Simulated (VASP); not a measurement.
Level of theory: PBE GGA with D3 dispersion (Becke-Johnson damping), VASP's PBE PAW potentials (set 64) (plane waves; VASP).

The input files of a VASP run:

### POSCAR
```
Bi slab of MoSe2/Bi
1.0
  8.7045220000   0.0000000000   0.0000000000
 -4.3522610000   7.5383370000   0.0000000000
  0.0000000000   0.0000000000  20.5504800000
Bi
16
Cartesian
  0.0000000000   0.0000000000   7.5000004284
  0.0000043523   2.5127764872   9.0971426330
  2.1761261477   1.2563920128  11.4533373670
  0.0000000000   0.0000000000  13.0504795716
 -2.1761305000   3.7691685000   7.5000004284
 -2.1761261477   6.2819449872   9.0971426330
 -0.0000043523   5.0255605128  11.4533373670
 -2.1761305000   3.7691685000  13.0504795716
  4.3522610000   0.0000000000   7.5000004284
  4.3522653523   2.5127764872   9.0971426330
  6.5283871477   1.2563920128  11.4533373670
  4.3522610000   0.0000000000  13.0504795716
  2.1761305000   3.7691685000   7.5000004284
  2.1761348523   6.2819449872   9.0971426330
  4.3522566477   5.0255605128  11.4533373670
  2.1761305000   3.7691685000  13.0504795716
```

### INCAR
```
! general
SYSTEM  = Bi slab of MoSe2/Bi
PREC    = Normal
ENCUT   = 350
LREAL   = Auto
LASPH   = .TRUE.
SYMPREC = 1E-4

! electronic loop
EDIFF   = 1E-5
NELM    = 100
NELMIN  = 4
ALGO    = Normal
LMAXMIX = 4

! smearing
ISMEAR  = 1
SIGMA   = 0.1

! functional
GGA     = PE
IVDW    = 12

! ions
IBRION  = 2
NSW     = 70
ISIF    = 2
EDIFFG  = -0.03

! output
LWAVE   = .TRUE.
LCHARG  = .FALSE.

! other
LDIPOL  = .TRUE.
IDIPOL  = 3
DIPOL   = 0.5 0.5 0.5
```

**KPOINTS**
```
K-points
0
gamma
3 3 1
0 0 0
```

POTCAR, in this order: Bi (PBE.64 set). Program: vasp_std.

Output

OSZICAR:
```
...
DAV:  12    -0.598633388795E+02    0.19625E-04   -0.25110E-04   348   0.374E-02    0.178E-02
DAV:  13    -0.598634786672E+02   -0.13979E-03   -0.15550E-04   332   0.249E-02    0.286E-02
DAV:  14    -0.598636677132E+02   -0.18905E-03   -0.10872E-04   284   0.252E-02    0.186E-02
DAV:  15    -0.598636832569E+02   -0.15544E-04   -0.14515E-05   252   0.945E-03    0.125E-02
DAV:  16    -0.598638284494E+02   -0.14519E-03   -0.17413E-05   268   0.874E-03    0.227E-02
DAV:  17    -0.598638623520E+02   -0.33903E-04   -0.26140E-06   236   0.418E-03    0.112E-02
DAV:  18    -0.598639575469E+02   -0.95195E-04   -0.10670E-05   236   0.927E-03    0.123E-02
DAV:  19    -0.598639760882E+02   -0.18541E-04   -0.21825E-06   188   0.471E-03    0.855E-03
DAV:  20    -0.598639782742E+02   -0.21860E-05   -0.63369E-07   180   0.289E-03
   1 F= -.65321232E+02 E0= -.65325143E+02  d E =-.653212E+02
       N       E                     dE             d eps       ncg     rms          rms(c)
DAV:   1    -0.600935962391E+02   -0.22962E+00   -0.52388E+00   294   0.735E+00    0.558E-01
DAV:   2    -0.601281090899E+02   -0.34513E-01   -0.47780E-01   346   0.194E+00    0.250E-01
DAV:   3    -0.601277515918E+02    0.35750E-03   -0.15808E-02   434   0.392E-01    0.210E-01
DAV:   4    -0.601276235542E+02    0.12804E-03   -0.13226E-03   402   0.102E-01    0.141E-01
DAV:   5    -0.601274793210E+02    0.14423E-03   -0.45283E-04   338   0.650E-02    0.304E-02
DAV:   6    -0.601274629134E+02    0.16408E-04   -0.11712E-04   370   0.299E-02    0.108E-02
DAV:   7    -0.601274680684E+02   -0.51550E-05   -0.13785E-05   177   0.124E-02
   2 F= -.65564351E+02 E0= -.65568537E+02  d E =-.243119E+00
       N       E                     dE             d eps       ncg     rms          rms(c)
DAV:   1    -0.600716163154E+02    0.55847E-01   -0.80628E+00   294   0.906E+00    0.700E-01
DAV:   2    -0.601238091096E+02   -0.52193E-01   -0.75105E-01   338   0.243E+00    0.317E-01
DAV:   3    -0.601233341520E+02    0.47496E-03   -0.29396E-02   418   0.532E-01    0.261E-01
DAV:   4    -0.601231081606E+02    0.22599E-03   -0.26631E-03   402   0.147E-01    0.177E-01
DAV:   5    -0.601228479923E+02    0.26017E-03   -0.69966E-04   354   0.802E-02    0.429E-02
DAV:   6    -0.601228115886E+02    0.36404E-04   -0.21480E-04   409   0.404E-02    0.140E-02
DAV:   7    -0.601228247079E+02   -0.13119E-04   -0.27685E-05   233   0.160E-02    0.892E-03
DAV:   8    -0.601228343792E+02   -0.96713E-05   -0.27602E-05   248   0.128E-02
   3 F= -.65534239E+02 E0= -.65534916E+02  d E =-.213007E+00
       N       E                     dE             d eps       ncg     rms          rms(c)
DAV:   1    -0.601586055557E+02   -0.35781E-01   -0.24495E+00   294   0.498E+00    0.415E-01
DAV:   2    -0.601748590018E+02   -0.16253E-01   -0.21943E-01   338   0.134E+00    0.156E-01
DAV:   3    -0.601748053644E+02    0.53637E-04   -0.75415E-03   409   0.275E-01    0.988E-02
DAV:   4    -0.601747620670E+02    0.43297E-04   -0.76502E-04   378   0.795E-02    0.533E-02
DAV:   5    -0.601747820706E+02   -0.20004E-04   -0.15609E-04   426   0.348E-02    0.194E-02
DAV:   6    -0.601747983747E+02   -0.16304E-04   -0.18762E-05   217   0.134E-02    0.648E-03
DAV:   7    -0.601748063184E+02   -0.79438E-05   -0.61037E-06   177   0.844E-03
   4 F= -.65600234E+02 E0= -.65601286E+02  d E =-.279002E+00
       N       E                     dE             d eps       ncg     rms          rms(c)
DAV:   1    -0.601742802360E+02    0.51814E-03   -0.60318E-03   296   0.247E-01    0.206E-02
DAV:   2    -0.601743227809E+02   -0.42545E-04   -0.54886E-04   338   0.661E-02    0.791E-03
DAV:   3    -0.601743275147E+02   -0.47338E-05   -0.16915E-05   201   0.142E-02    0.419E-03
DAV:   4    -0.601743325768E+02   -0.50622E-05   -0.45588E-06   177   0.749E-03
   5 F= -.65600449E+02 E0= -.65601618E+02  d E =-.279217E+00
       N       E                     dE             d eps       ncg     rms          rms(c)
DAV:   1    -0.602064352920E+02   -0.32108E-01   -0.39237E-01   294   0.195E+00    0.157E-01
DAV:   2    -0.602092708171E+02   -0.28355E-02   -0.33434E-02   296   0.523E-01    0.867E-02
DAV:   3    -0.602091506751E+02    0.12014E-03   -0.97639E-04   385   0.116E-01    0.531E-02
DAV:   4    -0.602091470713E+02    0.36038E-05   -0.20970E-04   402   0.399E-02    0.278E-02
DAV:   5    -0.602091532903E+02   -0.62190E-05   -0.15777E-05   209   0.142E-02
   6 F= -.65622149E+02 E0= -.65623304E+02  d E =-.217000E-01
       N       E                     dE             d eps       ncg     rms          rms(c)
DAV:   1    -0.602790598727E+02   -0.69913E-01   -0.35277E+00   294   0.583E+00    0.477E-01
DAV:   2    -0.603044784377E+02   -0.25419E-01   -0.29944E-01   295   0.156E+00    0.259E-01
DAV:   3    -0.603033572265E+02    0.11212E-02   -0.90091E-03   386   0.352E-01    0.162E-01
DAV:   4    -0.603033593808E+02   -0.21543E-05   -0.18144E-03   416   0.118E-01    0.907E-02
DAV:   5    -0.603034233268E+02   -0.63946E-04   -0.15213E-04   362   0.398E-02    0.294E-02
DAV:   6    -0.603033905313E+02    0.32796E-04   -0.19921E-04   328   0.399E-02    0.472E-03
DAV:   7    -0.603033940231E+02   -0.34918E-05   -0.17390E-05   182   0.147E-02
   7 F= -.65677072E+02 E0= -.65678249E+02  d E =-.766231E-01
       N       E                     dE             d eps       ncg     rms          rms(c)
DAV:   1    -0.603430088490E+02   -0.39618E-01   -0.14103E+01   294   0.116E+01    0.993E-01
DAV:   2    -0.604449700561E+02   -0.10196E+00   -0.12014E+00   295   0.311E+00    0.523E-01
DAV:   3    -0.604401783321E+02    0.47917E-02   -0.38509E-02   402   0.721E-01    0.338E-01
DAV:   4    -0.604403256524E+02   -0.14732E-03   -0.65000E-03   417   0.221E-01    0.209E-01
DAV:   5    -0.604405616698E+02   -0.23602E-03   -0.41177E-04   402   0.717E-02    0.643E-02
DAV:   6    -0.604404397447E+02    0.12193E-03   -0.88519E-04   376   0.807E-02    0.164E-02
DAV:   7    -0.604404507372E+02   -0.10993E-04   -0.76206E-05   304   0.266E-02    0.124E-02
DAV:   8    -0.604404571347E+02   -0.63974E-05   -0.42029E-06   174   0.793E-03
   8 F= -.65735832E+02 E0= -.65737228E+02  d E =-.135383E+00
       N       E                     dE             d eps       ncg     rms          rms(c)
DAV:   1    -0.601788510149E+02    0.26160E+00   -0.55847E+01   294   0.230E+01    0.228E+00
DAV:   2    -0.605934412938E+02   -0.41459E+00   -0.48862E+00   310   0.618E+00    0.107E+00
DAV:   3    -0.605728642967E+02    0.20577E-01   -0.18380E-01   402   0.154E+00    0.767E-01
DAV:   4    -0.605747765512E+02   -0.19123E-02   -0.22924E-02   393   0.433E-01    0.545E-01
DAV:   5    -0.605754020962E+02   -0.62554E-03   -0.17560E-03   386   0.145E-01    0.160E-01
DAV:   6    -0.605749315293E+02    0.47057E-03   -0.37308E-03   368   0.158E-01    0.724E-02
DAV:   7    -0.605749722021E+02   -0.40673E-04   -0.39114E-04   344   0.580E-02    0.653E-02
DAV:   8    -0.605749783630E+02   -0.61609E-05   -0.94798E-06   190   0.133E-02
   9 F= -.65716131E+02 E0= -.65717805E+02  d E =-.115682E+00
       N       E                     dE             d eps       ncg     rms          rms(c)
DAV:   1    -0.604083893133E+02    0.16658E+00   -0.17064E+01   294   0.127E+01    0.110E+00
DAV:   2    -0.605265715858E+02   -0.11818E+00   -0.14004E+00   310   0.338E+00    0.548E-01
DAV:   3    -0.605206236226E+02    0.59480E-02   -0.44118E-02   370   0.775E-01    0.301E-01
DAV:   4    -0.605209259363E+02   -0.30231E-03   -0.90263E-03   393   0.268E-01    0.154E-01
DAV:   5    -0.605211836643E+02   -0.25773E-03   -0.98041E-04   394   0.942E-02    0.633E-02
DAV:   6    -0.605211145894E+02    0.69075E-04   -0.11062E-03   368   0.916E-02    0.212E-02
DAV:   7    -0.605211247690E+02   -0.10180E-04   -0.74289E-05   312   0.311E-02    0.131E-02
DAV:   8    -0.605211282476E+02   -0.34786E-05   -0.11992E-05   190   0.121E-02
  10 F= -.65746628E+02 E0= -.65748231E+02  d E =-.146179E+00
```

### OUTCAR
```
------------------------ aborting loop because EDIFF is reached ----------------------------------------
 Edisp (eV)   -5.22550
  FORCE on cell =-STRESS in cart. coord.  units (eV):
  Direction    XX          YY          ZZ          XY          YZ          ZX
  --------------------------------------------------------------------------------------
  Total       2.67953     2.67953    -0.54851    -0.00000     0.00000     0.00000
  in kB       3.18366     3.18366    -0.65171    -0.00000     0.00000     0.00000
  external pressure =        1.91 kB  Pullay stress =        0.00 kB
  volume of cell :     1348.47
      direct lattice vectors                 reciprocal lattice vectors
     8.704522000  0.000000000  0.000000000     0.114882816  0.066327626  0.000000000
    -4.352261000  7.538337000  0.000000000     0.000000000  0.132655253  0.000000000
     0.000000000  0.000000000 20.550480000     0.000000000  0.000000000  0.048660664
 POSITION                                       TOTAL-FORCE (eV/Angst)
 -----------------------------------------------------------------------------------
      0.00000      0.00000      7.29336         0.000000     -0.000000      0.016241
      0.00000      2.51278      9.00292        -0.000000     -0.000000      0.022569
      2.17613      1.25639     11.54756         0.000000      0.000000     -0.022569
      0.00000      0.00000     13.25712         0.000000     -0.000000     -0.016241
     -2.17613      3.76917      7.29336        -0.000000     -0.000000      0.016241
     -2.17613      6.28194      9.00292        -0.000000     -0.000000      0.022569
     -0.00000      5.02556     11.54756         0.000000      0.000000     -0.022569
     -2.17613      3.76917     13.25712         0.000000      0.000000     -0.016241
      4.35226      0.00000      7.29336         0.000000     -0.000000      0.016241
      4.35227      2.51278      9.00292        -0.000000     -0.000000      0.022569
      6.52839      1.25639     11.54756         0.000000      0.000000     -0.022569
      4.35226      0.00000     13.25712         0.000000     -0.000000     -0.016241
      2.17613      3.76917      7.29336         0.000000     -0.000000      0.016241
      2.17613      6.28194      9.00292        -0.000000     -0.000000      0.022569
      4.35226      5.02556     11.54756         0.000000      0.000000     -0.022569
      2.17613      3.76917     13.25712         0.000000     -0.000000     -0.016241
 -----------------------------------------------------------------------------------
    total drift:                               -0.000000      0.000000      0.000000
  FREE ENERGIE OF THE ION-ELECTRON SYSTEM (eV)
  ---------------------------------------------------
  free  energy   TOTEN  =       -65.7466280107 eV

  energy  without entropy=      -65.7514378401  energy(sigma->0) =      -65.74823129

 reached required accuracy - stopping structural energy minimisation
```
(Selected blocks of OUTCAR.)

### CONTCAR
```
Bi slab of MoSe2/Bi
   1.00000000000000
     8.7045220000000008    0.0000000000000000    0.0000000000000000
    -4.3522610000000004    7.5383370000000003    0.0000000000000000
     0.0000000000000000    0.0000000000000000   20.5504800000000003
  Bi
    16
Direct
     0.0000000000000000    0.0000000000000000    0.3548995681758164
     0.1666669999999968    0.3333330000000032    0.4380879442801397
     0.3333330000000032    0.1666669999999968    0.5619120557198604
     0.0000000000000000    0.0000000000000000    0.6451004318241836
     0.0000000000000000    0.5000000000000000    0.3548995681758164
     0.1666669999999968    0.8333330000000032    0.4380879442801397
     0.3333330000000032    0.6666669999999968    0.5619120557198604
     0.0000000000000000    0.5000000000000000    0.6451004318241836
     0.5000000000000000    0.0000000000000000    0.3548995681758164
     0.6666669999999968    0.3333330000000032    0.4380879442801397
     0.8333330000000032    0.1666669999999968    0.5619120557198604
     0.5000000000000000    0.0000000000000000    0.6451004318241836
     0.5000000000000000    0.5000000000000000    0.3548995681758164
     0.6666669999999968    0.8333330000000032    0.4380879442801397
     0.8333330000000032    0.6666669999999968    0.5619120557198604
     0.5000000000000000    0.5000000000000000    0.6451004318241836
```

File OUTCAR:
```
 val. band max:       -0.3067582618   @ k =   0.0000   0.0000   0.0000

 cond. band min:      -0.0271257606   @ k =   0.0000   0.0000   0.0000


 Fermi energy:        -0.2399617097

 k-point     1 :       0.0000    0.0000    0.0000
  band No.  band energies     occupation
      1     -12.9708      2.00000
      2     -12.4588      2.00000
      3     -11.2835      2.00000
      4     -11.2835      2.00000
      5     -11.2835      2.00000
      6     -11.1961      2.00000
      7     -11.1960      2.00000
      8     -11.1960      2.00000
      9     -10.1317      2.00000
     10     -10.1317      2.00000
     11     -10.1317      2.00000
     12      -9.6940      2.00000
     13      -9.6940      2.00000
     14      -9.6939      2.00000
     15      -9.3173      2.00000
     16      -8.1361      2.00000
     17      -4.1667      2.00000
     18      -4.1666      2.00000
     19      -4.1666      2.00000
     20      -2.9546      2.00000
     21      -2.9546      2.00000
     22      -2.9545      2.00000
     23      -2.6092      2.00000
     24      -2.6091      2.00000
     25      -2.6091      2.00000
     26      -2.2280      2.00000
     27      -2.2280      2.00000
     28      -2.2280      2.00000
     29      -1.6887      2.00000
     30      -1.5153      2.00000
     31      -1.5152      2.00000
     32      -1.5152      2.00000
     33      -1.3887      2.00000
     34      -1.3887      2.00000
     35      -1.3886      2.00000
     36      -0.6183      2.00000
     37      -0.6183      2.00000
     38      -0.4771      2.00404
     39      -0.3068      1.89673
     40      -0.3068      1.89638
     41      -0.0271     -0.01033
     42       0.6127     -0.00000
     43       0.6127     -0.00000
     44       0.6127     -0.00000
     45       1.1541     -0.00000
     46       1.1541     -0.00000
     47       1.1541     -0.00000
     48       1.7308     -0.00000
     49       1.7308     -0.00000

 k-point     2 :       0.3333    0.0000    0.0000
...
```

Unless said otherwise, spin-orbit coupling is left out, though it shifts the bands of the heavy elements here.

The cell is a thin slab with vacuum, built from Bi (a7) and strained to fit a MoSe2/Bi contact: its in-plane lattice is held fixed and is compressed relative to bulk Bi, so the energy and bands aren't those of a free Bi film.
